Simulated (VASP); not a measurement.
# Ag3W2C3 (an interface model) in VASP: work function with PBE

Aim: the work function of Ag3W2C3 (an interface model) with PBE.

Program: VASP 6.6.1. These are calculated values, not measurements. Logs are shortened: lines on timing, memory, paths and dates and some standing lists are left out, and cuts for length are marked.

## Step 1: The crystal as given

The cell holds a interface, 8 atoms: a = 2.923 Å, b = 2.923 Å, c = 24.583 Å, α = 90.00°, β = 90.00°, γ = 120.00°.

The cell was built by a generator and needn't be a form met in nature.

## Step 2: Work function, PBE

Contents of INCAR:

```
SYSTEM = Ag3W2C3
ALGO     = Normal         ! electronic algorithm
DIPOL    = 0.5 0.5 0.472
EDIFF    = 1E-7           ! SCF threshold, eV
ENCUT    = 520            ! plane-wave cutoff, eV
GGA      = PE             ! functional
IDIPOL   = 3            
ISIF     = 2              ! what is computed and relaxed
ISMEAR   = 1              ! smearing method
KPAR     = 2            
LASPH    = .True.         ! aspherical terms in the spheres
LCHARG   = .True.         ! write CHGCAR
LDIPOL   = .True.       
LREAL    = .False.        ! projectors in reciprocal space
LVACPOTAV= .True.       
LVHAR    = .True.       
LWAVE    = .False.        ! write WAVECAR
NELM     = 100            ! most SCF steps
PREC     = Accurate       ! precision mode
SIGMA    = 0.1            ! smearing width, eV
```

Contents of KPOINTS:

```
k-points
0
Gamma
  13 13 1
  0 0 0
```

Contents of POSCAR:

```
Ag3W2C3                                 
1.0
    1.4613884900      2.5311991400      0.0000000000
   -2.9227769700      0.0000000000      0.0000000000
    0.0000000000      0.0000000000     24.5827247600
  C               W               Ag            
     3     2     3
Selective dynamics
Direct
     0.6666669999999968    0.3333330000000032    0.2440738399999987   F   F   F
     0.6666669999999968    0.3333330000000032    0.3495577533953650   T   T   T
     0.6666669999999968    0.3333330000000032    0.4559586717840310   T   T   T
     0.0000000000000000    0.0000000000000000    0.2889080104228203   T   T   T
     0.0000000000000000    0.0000000000000000    0.4095002674103759   T   T   T
     0.6666669999999968    0.3333330000000032    0.5454020022933086   T   T   T
     0.3333340000000007    0.6666659999999993    0.6420715419758742   T   T   T
     0.0000000000000000    0.0000000000000000    0.7396557241146070   T   T   T
```

Potentials or basis: VASP PAW PBE potentials, release 64 (C, W_sv, Ag).

On the command line:

```bash
$ cat potpaw_PBE.64/C/POTCAR potpaw_PBE.64/W_sv/POTCAR potpaw_PBE.64/Ag/POTCAR > POTCAR
$ mpirun -np 2 vasp_std > vasp.out
```

OUTCAR:

```text
SYSTEM = Ag3W2C3
   EDIFF = 1E-7
   ENCUT = 520
   GGA = PE
   ISIF = 2
   ISMEAR = 1
   LASPH = .True.
   LREAL = .False.
   NELM = 100
   PREC = Accurate

 ion  position               nearest neighbor table
   1  0.667  0.333  0.244-   4 2.02   4 2.02   4 2.02
   2  0.667  0.333  0.350-   5 2.24   5 2.24   5 2.24   4 2.25   4 2.25   4 2.25
   3  0.667  0.333  0.456-   5 2.04   5 2.04   5 2.04   6 2.20
   4  0.000  0.000  0.289-   1 2.02   1 2.02   1 2.02   2 2.25   2 2.25   2 2.25   5 2.96
   5  0.000  0.000  0.410-   3 2.04   3 2.04   3 2.04   2 2.24   2 2.24   2 2.24   4 2.96
   6  0.667  0.333  0.545-   3 2.20   7 2.91   7 2.91   7 2.91
   7  0.333  0.667  0.642-   6 2.91   6 2.91   6 2.91   8 2.93   8 2.93   8 2.93
   8  0.000  0.000  0.740-   7 2.93   7 2.93   7 2.93

  LATTYP: Found a hexagonal cell.
 ALAT       =     2.9227770023
 C/A-ratio  =     8.4107425031

  Lattice vectors:

 A1 = (   1.4613884900,   2.5311991400,   0.0000000000)
 A2 = (  -2.9227769700,   0.0000000000,   0.0000000000)
 A3 = (   0.0000000000,   0.0000000000,  24.5827247600)

Analysis of symmetry for initial positions (statically):
=====================================================================
 Subroutine PRICEL returns:
 Original cell was already a primitive cell.

 Routine SETGRP: Setting up the symmetry group for a
 hexagonal supercell.

 Subroutine GETGRP returns: Found  6 space group operations
 (whereof  6 operations were pure point group operations)
 out of a pool of 24 trial point group operations.

The static configuration has the point symmetry C_3v.

Analysis of symmetry for dynamics (positions and initial velocities):
=====================================================================
 Subroutine PRICEL returns:
 Original cell was already a primitive cell.

 Routine SETGRP: Setting up the symmetry group for a
 hexagonal supercell.

 Subroutine GETGRP returns: Found  6 space group operations
 (whereof  6 operations were pure point group operations)
 out of a pool of 24 trial point group operations.

The dynamic configuration has the point symmetry C_3v.

Analysis of constrained symmetry for selective dynamics:
=====================================================================
 Subroutine PRICEL returns:
 Original cell was already a primitive cell.

 Routine SETGRP: Setting up the symmetry group for a
 hexagonal supercell.

[... 123 lines left out ...]
   NELECT =      73.0000    total number of electrons
   NUPDOWN=      -1.0000    fix difference up-down
   EMIN   =  10.00;   EMAX   =-10.00  energy-range for DOS
   EFERMI =   0.00;   METHOD = LEGACY
   ISMEAR =     1;   SIGMA  =   0.10  broadening in eV -4-tet -1-fermi 0-gaus
   EFERMI_NEDOS =   21; number of points for ismear=-14 and -15
   IALGO  =     38    algorithm
   IMIX   =      4    mixing-type and parameters
     AMIX     =   0.40;   BMIX     =  1.00
     AMIX_MAG =   1.60;   BMIX_MAG =  1.00
  volume/ion in A,a.u.               =      22.73       153.41
  Fermi-wavevector in a.u.,A,eV,Ry     =   1.207624  2.282079 19.842138  1.458356
  Thomas-Fermi vector in A             =   2.343256
   LORBIT       =      0    0 simple, 1 ext, 2 COOP (PROOUT), +10 PAW based schemes
   GGA     = PE    functional components
   LHFCALC =     F    Hartree Fock is set to
   AEXX    =    0.0000 exact exchange contribution
   IVDW    =     0    specifies the selected vdW correction
   LEPSILON=     F    determine dielectric tensor
   LRPA    =     F    only Hartree local field effects (RPA)
 non-spin polarized calculation
 Methfessel and Paxton  Order N= 1 SIGMA  =   0.10
  energy-cutoff  :      520.00
  volume of cell :      181.87
 maximum number of plane-waves:      4999
 NGX is ok and might be reduce to    24
   NGX = 11   NGY = 11   NGZ = 91

 dipolmoment           0.000000      0.000000      0.000280 electrons x Angstroem

 number of electron      73.0000014 magnetization

 dipolmoment           0.000000      0.000000     -0.064570 electrons x Angstroem

 Free energy of the ion-electron system (eV)
  ---------------------------------------------------
  ext. energy  EPLUGINS =         0.00000000
  ---------------------------------------------------
  free energy    TOTEN  =       -56.86028159 eV

  energy without entropy =      -56.86230066  energy(sigma->0) =      -56.86095461

 E-fermi :   2.7485     XC(G=0):  -7.8736

 val. band max:        2.7153182809   @ k =   0.1538   0.0000   0.0000
 cond. band min:       2.8067091666   @ k =   0.3846   0.2308   0.0000
 fundamental gap:      0.0913908857
 Fermi energy:         2.7485197060

 k-point     1 :       0.0000    0.0000    0.0000
  band No.  band energies     occupation
      1     -71.4177      2.00000
      2     -71.2575      2.00000
      3     -35.8051      2.00000
      4     -35.4934      2.00000
      5     -35.3745      2.00000
      6     -35.3745      2.00000
[... 955 lines left out ...]
     42       6.8612      0.00000
     43       7.0437      0.00000

------------------------ aborting loop because EDIFF is reached ----------------------------------------

  FORCE on cell =-STRESS in cart. coord.  units (eV):
  Direction    XX          YY          ZZ          XY          YZ          ZX
  --------------------------------------------------------------------------------------
  -------------------------------------------------------------------------------------
  Total        7.1130417      7.1130419     -0.2634959      0.0000000      0.0000000      0.0000000
  in kB       62.6633958     62.6633975     -2.3213064      0.0000001      0.0000000      0.0000000
  external PRESSURE =      41.0018290 kB  Pullay stress =       0.0000000 kB

 VOLUME and BASIS-vectors are now :
 -----------------------------------------------------------------------------
  energy-cutoff  :      520.00
  volume of cell :      181.87
      direct lattice vectors                 reciprocal lattice vectors
     1.461388490  2.531199140  0.000000000     0.000000000  0.395069666  0.000000000
    -2.922776970  0.000000000  0.000000000    -0.342140372  0.197534834  0.000000000
     0.000000000  0.000000000 24.582724760     0.000000000  0.000000000  0.040678973

 POSITION                                       TOTAL-FORCE (eV/Angst)
 -----------------------------------------------------------------------------------
      0.00000      1.68747      6.00000         0.000000      0.000000      0.019171
      0.00000      1.68747      8.59308        -0.000000     -0.000000     -0.012708
      0.00000      1.68747     11.20871         0.000000      0.000000     -0.010209
      0.00000      0.00000      7.10215         0.000000     -0.000000      0.010695
      0.00000      0.00000     10.06663         0.000000      0.000000      0.007092
      0.00000      1.68747     13.40747         0.000000      0.000000      0.001819
     -1.46139      0.84373     15.78387        -0.000000     -0.000000     -0.006434
      0.00000      0.00000     18.18275         0.000000      0.000000     -0.009426
 -----------------------------------------------------------------------------------
    total drift:                               -0.002312     -0.001335      0.000206

  FREE ENERGIE OF THE ION-ELECTRON SYSTEM (eV)
  ---------------------------------------------------
  free  energy   TOTEN  =       -56.8602815890 eV

  energy  without entropy=      -56.8623006611  energy(sigma->0) =      -56.86095461

 vacuum level on the upper side and lower side of the slab         7.305         8.888
```

Wall time 5.5 min (2 MPI ranks of Intel Xeon Platinum 8259CL at 2.50GHz (Skylake/Cascade Lake), shared host); peak memory 0.4 GiB.

Results:

| Property | Result |
| --- | --- |
| Free energy | -56.8603 eV |
| Largest force | 0.019 eV/Å |
| Band gap on the k mesh | none (metal or under the smearing width) |
| Work function of the upper face | 4.56 eV |
| Work function of the lower face | 6.14 eV |

Forces on the atoms (eV/Å):
```
C    0.000  0.000  0.019
C    0.000  0.000 -0.013
C    0.000  0.000 -0.010
W    0.000  0.000  0.011
W    0.000  0.000  0.007
Ag   0.000  0.000  0.002
Ag   0.000  0.000 -0.006
Ag   0.000  0.000 -0.009
```

The run has no spin-orbit coupling, so splittings on W are missing.
